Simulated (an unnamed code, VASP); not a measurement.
## Two plane-wave programs on GeBiO4

The input INCAR:

```
PREC = Accurate
ENCUT = 600
EDIFF = 1E-7
ISMEAR = 0
SIGMA = 0.1
LREAL = False
LASPH = True
NELM = 60
ALGO = Normal
ISIF = 3
LWAVE = False
LCHARG = False
GGA = PE
IBRION = 2
NSW = 90
EDIFFG = -0.04
```

File KPOINTS:

```
regular mesh
0
Gamma
  4 4 4
```

File POSCAR:

```
GeBiO4
1.0
    2.5307328500     -4.2490094900      0.0000000000
    2.5307328500      4.2490094900      0.0000000000
    0.0000000000      0.0000000000      4.0370788600
Ge Bi O
1 1 4
Direct
    0.0000000000      0.0000000000      0.5000000000
    0.5000000000      0.5000000000      0.0000000000
    0.1683163000      0.8316837000      0.0000000000
    0.8316837000      0.1683163000      0.0000000000
    0.0000000000      0.5000000000      0.5000000000
    0.5000000000      0.0000000000      0.5000000000
```

Input for the unnamed code:

```yaml
crystal:
  lattice:
    - [2.53073285, -4.24900949, 0.0]
    - [2.53073285, 4.24900949, 0.0]
    - [0.0, 0.0, 4.03707886]
  atoms:
    - { symbol: Ge, position: [0.0, 0.0, 0.5] }
    - { symbol: Bi, position: [0.5, 0.5, 0.0] }
    - { symbol: O, position: [0.1683163, 0.8316837, 0.0] }
    - { symbol: O, position: [0.8316837, 0.1683163, 0.0] }
    - { symbol: O, position: [0.0, 0.5, 0.5] }
    - { symbol: O, position: [0.5, 0.0, 0.5] }
basis:
  ecutwfc: 420
kpoints:
  mp_grid: { grid: [4, 4, 4] }
hamiltonian:
  xc: pbe
scf:
  occupations: { method: gaussian, width: 0.1 }
  lower_state_search: "off"
output:
  forces: true
  stress: true
  eigenvalues: true
relax:
  adjacent_minimum: "off"
  f_tol: 0.04
  max_steps: 70
  cell: { stress_tol: 0.4 }
```

Change from the starting cell: species swapped into the GdAlNi4 type (Cmmm, No. 65).

Alike in both runs: task relaxation of cell and atoms; functional PBE; k mesh 4 × 4 × 4; occupations gaussian, width 0.1 eV; no spin polarisation.

|  | VASP | unnamed code |
| --- | --- | --- |
| version | VASP 6.6.1 | unnamed code |
| potentials or method | VASP PAW PBE potentials, release 64 (Ge_d, Bi_d, O) | scalar-relativistic, plane waves, PAW |
| plane-wave cutoff (eV) | 600 | 420 |
| valence electrons in the cell | 53 | 53 |

The unnamed code gave:

| Item | Value |
| --- | --- |
| gap on the k mesh at the Fermi level, each at its own relaxed structure (eV) | none |
| relaxed volume (Å³/atom) | 12.39 |
| relaxed cell length with the largest relative difference (Å) | 4.760 |
| energy change over the relaxation (meV/atom) | -947 |

**Question.** Estimate VASP's values.

**Answer.** gap on the k mesh at the Fermi level, each at its own relaxed structure (eV): none; relaxed volume (Å³/atom): 12.30; relaxed cell length with the largest relative difference (Å): 4.697; energy change over the relaxation (meV/atom): -936.

A gap of «none» marks a metal or a gap that the smearing closes.

Caveats: the k mesh is coarse (spacing up to 0.39 Å⁻¹), so the values aren't converged; the volume moved by over 15 % (VASP); spin-orbit coupling is left out, which moves the levels of the heavy elements; an odd number of electrons without spin polarisation forces a metal; a magnetic or distorted state may lie lower.

Run times:

- unnamed code: 77 s of wall time on 1 thread of an Arm Neoverse V1, started by `dft run input.yaml --threads 1 --pin off --max-ram 2560MiB --backend cpu --events-out ev --progress --plain --runs-dir out`.

Each time is that of a single run on a host shared with other jobs, which can slow it. The unnamed code's time covers its whole relaxation, of 19 steps. The unnamed code was a development build. These times show the scale of the cost.
